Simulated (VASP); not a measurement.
All values below come from PBE GGA, VASP's PBE PAW potentials (set 64) (plane waves; VASP).

VASP input:

### KPOINTS
```
Automatic mesh
0
gamma
 11 7 1
```

POSCAR:
```
V(211) slab
1.0
  2.5932519069   0.0000000000   0.0000000000
  0.0000000000   4.2347624953   0.0000000000
  0.0000000000   0.0000000000  24.6036733525
V
8
Cartesian
  0.8644164379   3.1760718715   8.0231840692
  1.7288354690   1.0586906238   9.2456667871
  2.5932519069   3.1760718715  10.4681249013
  0.8644164379   1.0586906238  11.6906076192
  1.7288354690   3.1760718715  12.9130657333
  0.0000000000   1.0586906238  14.1355484512
  0.8644164379   3.1760718715  15.3580065654
  1.7288354690   1.0586906238  16.5804892833
```

### INCAR
```
SYSTEM = V(211) slab
PREC = Normal
ENCUT = 400
EDIFF = 1E-5
NELM = 100
ALGO = Normal
LREAL = .FALSE.
LASPH = .TRUE.
ISMEAR = 1
SIGMA = 0.1
GGA = PE
LMAXMIX = 4
LWAVE = .TRUE.
LCHARG = .FALSE.
NELMIN = 4
LDIPOL = .TRUE.
IDIPOL = 3
DIPOL = 0.5 0.5 0.5
IBRION = 2
ISIF = 2
NSW = 50
EDIFFG = -0.03
```

POTCAR, in this order: V_sv (PBE.64 set). Program: vasp_std.

Question: What will the output report for the number of irreducible k-points (NKPTS), largest plane-wave count, number of space-group operations, FFT grid (NGX, NGY, NGZ)?

Answer: 
| Quantity | Value |
|---|---|
| number of irreducible k-points (NKPTS) | 24 |
| largest plane-wave count | 4962 |
| number of space-group operations | 4 |
| FFT grid (NGX, NGY, NGZ) | 14 × 24 × 120 |

The cell is a thin slab with vacuum, built from V (bcc): (211) face. The run is not spin-polarised, so no magnetic state was tried.
